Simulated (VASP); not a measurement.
An input for the unnamed code (written as the equivalent of a VASP run, and not itself run):

Unnamed-code input:
```yaml
crystal:
  lattice:
    - [3.2337426, 0.0000000, 0.0000000]
    - [-1.6168713, 2.8005029, 0.0000000]
    - [0.0000000, 0.0000000, 3.1806966]
  atoms:
    - { symbol: Mo, position: [0.0000000, 0.0000000, 0.0000000] }
    - { symbol: P, position: [0.3333330, 0.6666670, 0.5000000] }
kpoints:
  mp_grid: { grid: [12, 12, 10] }
hamiltonian:
  xc: r2scan
  pseudopotentials: { kind: paw }
scf:
  occupations: { method: methfessel_paxton, width: 0.1 }
  max_iter: 100
relax:
  max_steps: 30
  f_tol: 0.001
output: { forces: true, stress: true, eigenvalues: true }
```

### Question
Write the VASP files for the same calculation (r2SCAN).

### Answer
Several could match; the one computed here: 
File KPOINTS:
```
kpoints
0
Gamma
12 12 10
```

POSCAR:
```
MoP
1.0
  3.2337425720   0.0000000000   0.0000000000
 -1.6168712860   2.8005028818   0.0000000000
  0.0000000000   0.0000000000   3.1806965864
Mo P
1 1
direct
  0.0000000000   0.0000000000   0.0000000000
  0.3333330000   0.6666670000   0.5000000000
```

INCAR:
```
SYSTEM = MoP
PREC = Accurate; ENCUT = 400; LREAL = F
LASPH = T
EDIFF = 1E-8; NELM = 100; ALGO = Normal
LMAXMIX = 4; LMIXTAU = T
ISMEAR = 1; SIGMA = 0.1
METAGGA = R2SCAN
IBRION = 1; NSW = 30; ISIF = 2
EDIFFG = -0.001
LWAVE = F; LCHARG = F
```

POTCAR, in this order: Mo_sv P (PBE.64 set). Program: vasp_std.

Limits of the translation: each code has its own PAW files, so the cut-off isn't converted (ENCUT is set for VASP's; basis.ecutwfc is left out, and the unnamed code then takes the one that its files recommend); the unnamed code stops its SCF on the density residual and VASP on the energy change (EDIFF).

The structure comes from a computed database's MoP entry (P-6m2); how it stands against other phases isn't given here. It was relaxed first. The start is the result of an earlier pass.
